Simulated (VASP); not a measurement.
Given:

```yaml
crystal:
  lattice:
    - [2.88760, 0.00000, 0.00000]
    - [-1.44380, 2.50074, 0.00000]
    - [0.00000, 0.00000, 13.10482]
  atoms:
    - { symbol: Al, position: [0.32941, 0.66047, 0.25169] }
    - { symbol: Al, position: [0.67032, 0.33291, 0.75036] }
    - { symbol: V, position: [0.33750, 0.67134, 0.58760] }
    - { symbol: V, position: [0.66761, 0.33830, 0.41343] }
    - { symbol: V, position: [0.66153, 0.32991, 0.08524] }
    - { symbol: V, position: [0.33387, 0.66595, 0.91297] }
    - { symbol: C, position: [0.00069, 0.99553, 0.99829] }
    - { symbol: C, position: [0.99906, 0.00560, 0.50042] }
```

All values below come from PBE GGA, VASP's PBE PAW potentials (set 64) (plane waves; VASP 6.6.1). Settings: 400 eV cut-off, 10×10×2 Γ-centred mesh, Gaussian smearing of 0.10 eV, potentials Al V_sv C.

At this cut-off the stress carries a Pulay error, which pulls relaxed volumes low.

Question: Give the force on each atom (eV/Å).

Answer: 
```tsv
atom	Fx	Fy	Fz
Al1	-0.012	0.054	-0.314
Al2	-0.025	0.017	-0.029
V3	-0.142	-0.004	-0.477
V4	-0.055	-0.033	0.510
V5	0.185	-0.018	-0.081
V6	0.065	-0.085	0.140
C7	-0.229	0.116	0.223
C8	0.213	-0.047	0.028
```

Question: Give the stress tensor in GPa (positive for a compressed cell).

Answer: 
```
 1.10   0.11   0.04
 0.11   0.93   0.09
 0.04   0.09  -0.12
```
The pressure is its mean diagonal, 0.63 GPa.

The structure comes from a computed database's AlV2C entry; how it stands against other phases isn't given here. The cell was not relaxed at this level, atoms are displaced from their ideal sites. The run is not spin-polarised, so no magnetic state was tried.
